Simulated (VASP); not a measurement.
Given:

```
TlBr
1.0
    4.04786     0.00000     0.00000
    0.00000     4.04786     0.00000
    0.00000     0.00000     4.04786
Tl Br
1 1
Direct
  0.00000   0.00000   0.00000
  0.50000   0.50000   0.50000
```

All values below come from AM05 GGA, VASP's PBE PAW potentials (set 64) (plane waves; VASP 6.6.1). Settings: 520 eV cut-off, 7×7×7 Γ-centred mesh, Gaussian smearing of 0.050 eV, potentials Tl_d Br.

**Question.** Give the stress tensor in GPa (positive for a compressed cell).

**Answer.** 
```
-1.12   0.00   0.00
 0.00  -1.12   0.00
 0.00   0.00  -1.12
```
The pressure is its mean diagonal, -1.12 GPa.

The compound is TlBr in the CsCl type structure. This cell is one point of a volume scan, at 1.06 of the reference volume.
